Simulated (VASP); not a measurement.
Input:

```
Ca
1.0
    3.90668     0.00000     0.00000
    0.00000     5.52487     0.00000
    0.00000     0.00000    26.57184
Ca
6
Cartesian
  0.00000   0.00000   8.42415
  1.95334   2.76244  10.35749
  0.00000   0.00000  12.27982
  1.95334   2.76244  14.29202
  0.00000   0.00000  16.21434
  1.95334   2.76244  18.14769
```

Method: PBE GGA, VASP's PBE PAW potentials (set 64) (plane waves; VASP). Numerical set-up: PREC = Normal, 400 eV cut-off, 7×5×1 Γ-centred mesh, first-order Methfessel-Paxton smearing of 0.10 eV, potentials Ca_sv.

Problem. Estimate the energy per atom (σ→0), band gap (on the k-mesh) with the smallest direct gap where there is one.

Solution. 
```json
{
 "band gap (on the k-mesh)": "none (metal, semimetal or under 0.01 eV)",
 "energy per atom (σ→0)": "-1.690 eV/atom"
}
```

Total energies compare only between runs with the same potentials, cut-off and functional.

The cell is a thin slab with vacuum, built from Ca (fcc): (110) face.
